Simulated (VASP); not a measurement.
Write the native input for VASP 6.6.1 that does the following.

| Quantity | Value |
| --- | --- |
| Task | single point |
| Functional | HSE06 |
| Dispersion | D3(BJ) |
| Potentials or basis | VASP PAW PBE potentials, release 64 (Ti_sv, Cl) |
| Cutoff | 520 eV |
| k mesh | 1 × 1 × 1 |
| Occupations | gaussian, width 0.01 eV |
| Spin | no spin polarisation |
| Grid for exact exchange (PRECFOCK) | Normal |
| Screening parameter | 0.2 1/A |
| Further INCAR settings | ALGO = Normal; EDIFF = 1e-06 |

Molecule: TiCl4, in a box.

```
CELL_PARAMETERS angstrom
13.00000 0.00000 0.00000
0.00000 13.30000 0.00000
0.00000 0.00000 13.60000
ATOMIC_POSITIONS crystal
Ti 0.50000 0.50000 0.50000
Cl 0.59637 0.59420 0.59212
Cl 0.59637 0.40580 0.40788
Cl 0.40363 0.59420 0.40788
Cl 0.40363 0.40580 0.59212
```

These files were run (other wordings do the same):

POSCAR

```
TiCl4
1.0
   13.0000000000      0.0000000000      0.0000000000
    0.0000000000     13.3000000000      0.0000000000
    0.0000000000      0.0000000000     13.6000000000
Ti Cl
1 4
Direct
    0.5000000000      0.5000000000      0.5000000000
    0.5963730800      0.5941992500      0.5921213200
    0.5963730800      0.4058007500      0.4078786800
    0.4036269200      0.5941992500      0.4078786800
    0.4036269200      0.4058007500      0.5921213200
```

INCAR.step1

```
PREC     = Accurate       # precision mode
ENCUT    = 520            # plane-wave cutoff, eV
EDIFF    = 1E-5           # SCF threshold, eV
ISMEAR   = 0              # smearing method
SIGMA    = 0.01           # smearing width, eV
LREAL    = F              # projectors in reciprocal space
LASPH    = T              # aspherical terms in the spheres
NELM     = 60             # most SCF steps
ALGO     = Normal         # electronic algorithm
ISIF     = 2              # what is computed and relaxed
LWAVE    = T              # write WAVECAR
LCHARG   = F              # write CHGCAR
GGA      = PE             # functional
```

INCAR.step2

```
PREC     = Accurate       # precision mode
ENCUT    = 520            # plane-wave cutoff, eV
EDIFF    = 1E-6           # SCF threshold, eV
ISMEAR   = 0              # smearing method
SIGMA    = 0.01           # smearing width, eV
LREAL    = F              # projectors in reciprocal space
LASPH    = T              # aspherical terms in the spheres
NELM     = 60             # most SCF steps
ALGO     = Normal         # electronic algorithm
ISIF     = 2              # what is computed and relaxed
LWAVE    = F              # write WAVECAR
LCHARG   = F              # write CHGCAR
GGA      = PE             # functional
LHFCALC  = T              # exact exchange
HFSCREEN = 0.2            # screening, 1/A
PRECFOCK = Normal       
IVDW     = 12             # dispersion correction
VDW_S6   = 1.0          
VDW_S8   = 2.31         
VDW_A1   = 0.383        
VDW_A2   = 5.685        
ISTART   = 1
```

KPOINTS

```
regular mesh
0
Gamma
  1 1 1
```

Potentials or basis: VASP PAW PBE potentials, release 64 (Ti_sv, Cl).

The run is started by

```bash
$ cat potpaw_PBE.64/Ti_sv/POTCAR potpaw_PBE.64/Cl/POTCAR > POTCAR
$ cp INCAR.step1 INCAR
$ mpirun -np 1 vasp_gam > vasp.out
$ cp INCAR.step2 INCAR
$ mpirun -np 1 vasp_gam > vasp.out
```

Results of the run:

```
Largest force                   : 0.133 eV/Å
Gap between the frontier levels : 5.15 eV
Dispersion energy per atom      : -0.042 eV
```

Caveat: the PAW data sets were made with another functional, which shifts forces and pressure a little.

Wall time 6.9 min on 1 thread of Intel(R) Xeon(R) Platinum 8488C (Sapphire Rapids), on a shared host, peak memory 1.6 GiB.
